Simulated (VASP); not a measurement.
# RbO3 in VASP: a series of runs

The runs below take RbO3 through single point, with PBE.

Everything below comes from runs of VASP 6.6.1. Logs are shortened: lines on timing, memory, paths and dates and some standing lists are left out, and cuts for length are marked.

## (1) The cell of the first run

The cell holds a sheet with vacuum, 4 atoms: a = 3.715 Å, b = 4.734 Å, c = 17.000 Å, α = 90.00°, β = 90.00°, γ = 90.00°.

The cell was built by a generator and needn't be a form met in nature.

## (2) Single point, PBE (species swapped into a sheet of the PrO3 type)

Input file INCAR:

```
SYSTEM = RbO3
ALGO = Normal
DIPOL = 0.5 0.5 0.500
EDIFF = 1E-6
ENCUT = 520
GGA = PE
IDIPOL = 3
ISIF = 2
ISMEAR = 0
LASPH = .TRUE.
LCHARG = .TRUE.
LDIPOL = .TRUE.
LELF = .TRUE.
LREAL = .FALSE.
LVACPOTAV = .TRUE.
LVHAR = .TRUE.
LWAVE = .FALSE.
NBANDS = 22
NELM = 100
PREC = Accurate
SIGMA = 0.1
```

Input file KPOINTS:

```
k-points
0
G
  6 4 1
  0 0 0
```

Input file POSCAR:

```
RbO3
1.0
    3.7152356900      0.0000000000      0.0000000000
    0.0000000000      4.7344163600      0.0000000000
    0.0000000000      0.0000000000     17.0000000000
Rb O
1 3
Direct
    0.0000000000      0.0000000000      0.5000000000
    0.0000000000      0.5000000000      0.5000000000
    0.5000000000      0.0000000000      0.4143190400
    0.5000000000      0.0000000000      0.5856809600
```

Potentials or basis: VASP PAW PBE potentials, release 64 (Rb_sv, O).

Run with:

```sh
$ cat potpaw_PBE.64/Rb_sv/POTCAR potpaw_PBE.64/O/POTCAR > POTCAR
$ mpirun -np 1 vasp_std > vasp.out
```

OUTCAR:

```text
SYSTEM = RbO3
   EDIFF = 1E-6
   ENCUT = 520
   GGA = PE
   ISIF = 2
   ISMEAR = 0
   LASPH = .TRUE.
   LREAL = .FALSE.
   NELM = 100
   PREC = Accurate

 ion  position               nearest neighbor table
   1  0.000  0.000  0.500-   3 2.36   4 2.36   3 2.36   4 2.36   2 2.37   2 2.37
   2  0.000  0.500  0.500-   1 2.37   1 2.37
   3  0.500  0.000  0.414-   1 2.36   1 2.36
   4  0.500  0.000  0.586-   1 2.36   1 2.36

  LATTYP: Found a simple orthorhombic cell.
 ALAT       =     3.7152356900
 B/A-ratio  =     1.2743246338
 C/A-ratio  =     4.5757527701

  Lattice vectors:

 A1 = (   3.7152356900,   0.0000000000,   0.0000000000)
 A2 = (   0.0000000000,   4.7344163600,   0.0000000000)
 A3 = (   0.0000000000,   0.0000000000,  17.0000000000)

Analysis of symmetry for initial positions (statically):
=====================================================================
 Subroutine PRICEL returns:
 Original cell was already a primitive cell.

 Routine SETGRP: Setting up the symmetry group for a
 simple orthorhombic supercell.

 Subroutine GETGRP returns: Found  8 space group operations
 (whereof  8 operations were pure point group operations)
 out of a pool of  8 trial point group operations.

The static configuration has the point symmetry D_2h.

Analysis of symmetry for dynamics (positions and initial velocities):
=====================================================================
 Subroutine PRICEL returns:
 Original cell was already a primitive cell.

 Routine SETGRP: Setting up the symmetry group for a
 simple orthorhombic supercell.

 Subroutine GETGRP returns: Found  8 space group operations
 (whereof  8 operations were pure point group operations)
 out of a pool of  8 trial point group operations.

The dynamic configuration has the point symmetry D_2h.

 Subroutine INISYM returns: Found  8 space group operations
 (whereof  8 operations are pure point group operations),
 and found     1 'primitive' translations

----------------------------------------------------------------------------------------

                                     Primitive cell

  volume of cell :     299.0210

  direct lattice vectors                    reciprocal lattice vectors
     3.715235690  0.000000000  0.000000000     0.269161928  0.000000000  0.000000000
     0.000000000  4.734416360  0.000000000     0.000000000  0.211219277  0.000000000
     0.000000000  0.000000000 17.000000000     0.000000000  0.000000000  0.058823529

  length of vectors
     3.715235690  4.734416360 17.000000000     0.269161928  0.211219277  0.058823529

  position of ions in fractional coordinates (direct lattice)
     0.000000000  0.000000000  0.500000000
     0.000000000  0.500000000  0.500000000
     0.500000000  0.000000000  0.414319040
     0.500000000  0.000000000  0.585680960

  ion indices of the primitive-cell ions
   primitive index   ion index
                 1           1
                 2           2
                 3           3
                 4           4

----------------------------------------------------------------------------------------

 KPOINTS: k-points

Automatic generation of k-mesh.
 Grid dimensions read from file:
 generate k-points for:    6    4    1

 Generating k-lattice:

  Cartesian coordinates                     Fractional coordinates (reciprocal lattice)
     0.044860321  0.000000000  0.000000000     0.166666667  0.000000000  0.000000000
     0.000000000  0.052804819  0.000000000     0.000000000  0.250000000  0.000000000
     0.000000000  0.000000000  0.058823529     0.000000000  0.000000000  1.000000000

  Length of vectors
     0.044860321  0.052804819  0.058823529

  Shift w.r.t. Gamma in fractional coordinates (k-lattice)
     0.000000000  0.000000000  0.000000000

 Subroutine IBZKPT returns following result:
 ===========================================

 Found     12 irreducible k-points:

 Following reciprocal coordinates:
            Coordinates               Weight
  0.000000  0.000000  0.000000      1.000000
  0.166667  0.000000  0.000000      2.000000
  0.333333  0.000000  0.000000      2.000000
  0.500000  0.000000  0.000000      1.000000
  0.000000  0.250000  0.000000      2.000000
  0.166667  0.250000  0.000000      4.000000
  0.333333  0.250000  0.000000      4.000000
  0.500000  0.250000  0.000000      2.000000
  0.000000  0.500000  0.000000      1.000000
  0.166667  0.500000  0.000000      2.000000
  0.333333  0.500000  0.000000      2.000000
  0.500000  0.500000  0.000000      1.000000
   k-points           NKPTS =     12   k-points in BZ     NKDIM =     12   number of bands    NBANDS=     22
   number of dos      NEDOS =    301   number of ions     NIONS =      4
   total plane-waves  NPLWV = 127008
   dimension x,y,z NGX =    28 NGY =   36 NGZ =  126
   dimension x,y,z NGXF=    56 NGYF=   72 NGZF=  252
   ions per type =               1   3
   NGX,Y,Z   is equivalent  to a cutoff of  12.53, 12.64, 12.32 a.u.
   NGXF,Y,Z  is equivalent  to a cutoff of  25.06, 25.28, 24.64 a.u.
 SYSTEM =  RbO3
   PREC   = accura    normal or accurate (medium, high low for compatibility)
   ISTART =      0    job   : 0-new  1-cont  2-samecut
   ICHARG =      2    charge: 1-file 2-atom 10-const
   ISPIN  =      1    spin polarized calculation?
   LNONCOLLINEAR =      F non collinear calculations
   LSORBIT =      F    spin-orbit coupling
   LASPH  =      T    aspherical Exc in radial PAW
   ENCUT  =  520.0 eV  38.22 Ry    6.18 a.u.   6.91  8.80 31.61*2*pi/ulx,y,z
   NELM   =    100;   NELMIN=  2; NELMDL= -5     # of ELM steps
   EDIFF  = 0.1E-05   stopping-criterion for ELM
   LREAL  =      F    real-space projection
   EDIFFG = 0.1E-04   stopping-criterion for IOM
   NSW    =      0    number of steps for IOM
   IBRION =     -1    ionic relax: 0-MD 1-quasi-New 2-CG
   NFREE  =      0    steps in history (QN), initial steepest desc. (CG)
   ISIF   =      2    stress and relaxation
   ISYM   =      2    0-nonsym 1-usesym 2-fastsym
   POTIM  = 0.5000    time-step for ionic-motion
   TEBEG  =    0.0;   TEEND  =   0.0 temperature during run
   PSTRESS=    0.0 pullay stress
   NELECT =      27.0000    total number of electrons
   NUPDOWN=      -1.0000    fix difference up-down
   EMIN   =  10.00;   EMAX   =-10.00  energy-range for DOS
   EFERMI =   0.00;   METHOD = LEGACY
   ISMEAR =     0;   SIGMA  =   0.10  broadening in eV -4-tet -1-fermi 0-gaus
   EFERMI_NEDOS =   21; number of points for ismear=-14 and -15
   IALGO  =     38    algorithm
   IMIX   =      4    mixing-type and parameters
     AMIX     =   0.40;   BMIX     =  1.00
     AMIX_MAG =   1.60;   BMIX_MAG =  1.00
  volume/ion in A,a.u.               =      74.76       504.47
  Fermi-wavevector in a.u.,A,eV,Ry     =   0.734450  1.387909  7.339209  0.539417
  Thomas-Fermi vector in A             =   1.827406
   LORBIT       =      0    0 simple, 1 ext, 2 COOP (PROOUT), +10 PAW based schemes
   GGA     = PE    functional components
   LHFCALC =     F    Hartree Fock is set to
   AEXX    =    0.0000 exact exchange contribution
   IVDW    =     0    specifies the selected vdW correction
   LEPSILON=     F    determine dielectric tensor
   LRPA    =     F    only Hartree local field effects (RPA)
 non-spin polarized calculation
 Gauss-broadening in eV      SIGMA  =   0.10
  energy-cutoff  :      520.00
  volume of cell :      299.02
 maximum number of plane-waves:      8092
 NGX is ok and might be reduce to    28
   NGX = 13   NGY = 17   NGZ = 63

 dipolmoment           0.000000      0.000000      0.000000 electrons x Angstroem

 number of electron      26.9999996 magnetization

 dipolmoment           0.000000      0.000000     -0.000000 electrons x Angstroem

 Free energy of the ion-electron system (eV)
  ---------------------------------------------------
  ext. energy  EPLUGINS =         0.00000000
  ---------------------------------------------------
  free energy    TOTEN  =        -8.07673653 eV

  energy without entropy =       -7.95494234  energy(sigma->0) =       -8.01583943

 E-fermi :  -6.9269     XC(G=0):  -2.6845

 val. band max:       -6.9323484245   @ k =   0.1667   0.2500   0.0000
 cond. band min:      -6.9159528573   @ k =   0.1667   0.0000   0.0000
 fundamental gap:      0.0163955672
 Fermi energy:        -6.9268650468

 k-point     1 :       0.0000    0.0000    0.0000
  band No.  band energies     occupation
      1     -30.7591      2.00000
      2     -22.6562      2.00000
      3     -22.3685      2.00000
      4     -22.1212      2.00000
      5     -15.3068      2.00000
      6     -14.9239      2.00000
[... 14 lines left out ...]
     21       2.9122      0.00000
     22       3.4503      0.00000

 k-point     2 :       0.1667    0.0000    0.0000
  band No.  band energies     occupation
      1     -30.7185      2.00000
      2     -22.6069      2.00000
      3     -22.5085      2.00000
      4     -22.1316      2.00000
      5     -15.2736      2.00000
      6     -14.8365      2.00000
[... 14 lines left out ...]
     21       3.2523      0.00000
     22       3.6942      0.00000

 k-point     3 :       0.3333    0.0000    0.0000
  band No.  band energies     occupation
      1     -30.6347      2.00000
      2     -22.8056      2.00000
      3     -22.5038      2.00000
      4     -22.1256      2.00000
      5     -15.2055      2.00000
      6     -14.9087      2.00000
[... 14 lines left out ...]
     21       3.9266      0.00000
     22       3.9797      0.00000
[... 176 lines left out ...]
 k-point    11 :       0.3333    0.5000    0.0000
  band No.  band energies     occupation
      1     -30.5998      2.00000
      2     -22.7991      2.00000
      3     -22.5012      2.00000
      4     -22.5002      2.00000
      5     -14.8785      2.00000
      6     -14.6332      2.00000
[... 14 lines left out ...]
     21       3.9290      0.00000
     22       4.3182      0.00000

 k-point    12 :       0.5000    0.5000    0.0000
  band No.  band energies     occupation
      1     -30.5562      2.00000
      2     -22.9494      2.00000
      3     -22.4889      2.00000
      4     -22.4477      2.00000
      5     -15.1049      2.00000
      6     -14.5437      2.00000
[... 14 lines left out ...]
     21       4.7517      0.00000
     22       4.8993      0.00000

------------------------ aborting loop because EDIFF is reached ----------------------------------------

  FORCE on cell =-STRESS in cart. coord.  units (eV):
  Direction    XX          YY          ZZ          XY          YZ          ZX
  --------------------------------------------------------------------------------------
  -------------------------------------------------------------------------------------
  Total        0.6496338      1.5418862      0.5978047      0.0000000      0.0000000      0.0000000
  in kB        3.4807872      8.2615429      3.2030828      0.0000000      0.0000000      0.0000000
  external PRESSURE =       4.9818043 kB  Pullay stress =       0.0000000 kB

 VOLUME and BASIS-vectors are now :
 -----------------------------------------------------------------------------
  energy-cutoff  :      520.00
  volume of cell :      299.02
      direct lattice vectors                 reciprocal lattice vectors
     3.715235690  0.000000000  0.000000000     0.269161928  0.000000000  0.000000000
     0.000000000  4.734416360  0.000000000     0.000000000  0.211219277  0.000000000
     0.000000000  0.000000000 17.000000000     0.000000000  0.000000000  0.058823529

 POSITION                                       TOTAL-FORCE (eV/Angst)
 -----------------------------------------------------------------------------------
      0.00000      0.00000      8.50000        -0.000000      0.000000      0.000000
      0.00000      2.36721      8.50000        -0.000000      0.000000      0.000000
      1.85762      0.00000      7.04342        -0.000000      0.000000     -0.212928
      1.85762      0.00000      9.95658         0.000000      0.000000      0.212928
 -----------------------------------------------------------------------------------
    total drift:                                0.000000      0.000000      0.000000

  FREE ENERGIE OF THE ION-ELECTRON SYSTEM (eV)
  ---------------------------------------------------
  free  energy   TOTEN  =        -8.0767365328 eV

  energy  without entropy=       -7.9549423364  energy(sigma->0) =       -8.01583943

 vacuum level on the upper side and lower side of the slab         1.365         1.365
```

Run time: 4 min. Hardware: 1 thread of Intel Xeon Platinum 8488C (Sapphire Rapids), shared host; peak memory 0.36 GiB.

Results:

- Free energy: -8.0767 eV
- Largest force: 0.213 eV/Å
- Band gap on the k mesh: none (metal or under the smearing width)
- Work function of the upper face: 8.29 eV
- Work function of the lower face: 8.29 eV

Forces on the atoms (eV/Å):
```
Rb   0.000  0.000  0.000
O    0.000  0.000  0.000
O    0.000  0.000 -0.213
O    0.000  0.000  0.213
```

Caveat: an odd number of electrons without spin polarisation forces a metal; a magnetic or distorted state may lie lower.

[end of part 1 of 2]
